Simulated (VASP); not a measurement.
Input:

```xyz
3
Lattice="2.1980 -3.8071 0.0000 2.1980 3.8071 0.0000 0.0000 0.0000 5.8584" Properties=species:S:1:pos:R:3 pbc="T T T"
Te     2.8160    -2.7367     3.9056
Te     3.1601     0.0000     0.0000
Te     2.8160     2.7367     1.9528
```

The numbers are results of vdW-DF2, VASP's PBE PAW potentials (set 64) (plane waves; VASP), not measurements. Settings: 520 eV cut-off, 5×5×4 Γ-centred mesh, Gaussian smearing of 0.050 eV, potentials Te.

Energy and stress use the plane-wave basis of the starting cell.

### Question
The ions, cell shape and volume are relaxed. Which structure does the run end with?

### Answer

```xyz
3
Lattice="2.4196 -4.1908 0.0000 2.4196 4.1908 0.0000 0.0000 0.0000 6.0708" Properties=species:S:1:pos:R:3 pbc="T T T"
Te     0.6127     1.0611     4.0472
Te     3.6138     0.0000     0.0000
Te     0.6127    -1.0611     2.0236
```
Space group P3_121 (152), at a tolerance of 0.03 Å.

### Question
How do energy and volume change from the first to the last step?

### Answer
The energy (σ→0) changes by -149.2 meV/atom and the volume by +25.6 %, in 12 ionic steps.

The compound is Te in the trig structure. This run relaxes it. Symmetry was kept, so distortions that lower it aren't found.
